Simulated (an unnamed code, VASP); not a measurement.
# One calculation of PtSO, two programs

```
Pt S O
1.0
     3.37727    0.00000    0.00000
    -1.68863    2.92480    0.00000
     0.00000    0.00000    4.87402
Pt S O
1 1 1
Direct
  0.33333 0.66667 0.98597
  0.66667 0.33333 0.23182
  0.00000 0.00000 0.78221
```

Alike in both runs: functional PBE; k mesh 9 × 9 × 6; occupations gaussian, width 0.02 eV; no spin polarisation.

The unnamed code relaxed the structure, and its values are those at the end. VASP's run is a single point on that final structure, the one shown.

```csv
,VASP,unnamed code
version,VASP 6.6.1,unnamed code
potentials or method,"VASP PAW PBE potentials, release 64 (Pt, S, O)","scalar-relativistic, plane waves, PAW"
plane-wave cutoff (eV),520,420
valence electrons in the cell,22,30
```

|  | VASP | unnamed code | unnamed code less VASP |
| --- | --- | --- | --- |
| gap on the k mesh at the Fermi level (eV) | 0.92 | 0.94 | +0.012 |
| least direct gap on the mesh (eV) | 1.50 | 1.51 | +0.014 |
| pressure (GPa) | -0.2 | 0.0 | +0.26 |
| rms of the force components (eV/Å) | 0.015 | 0.000 | -0.0149 |

The two sets of potentials don't hold the same shells in valence.

Caveats: spin-orbit coupling is left out, which moves the levels of the heavy elements; an odd mesh through Γ misses points on the zone boundary, where band edges often lie.
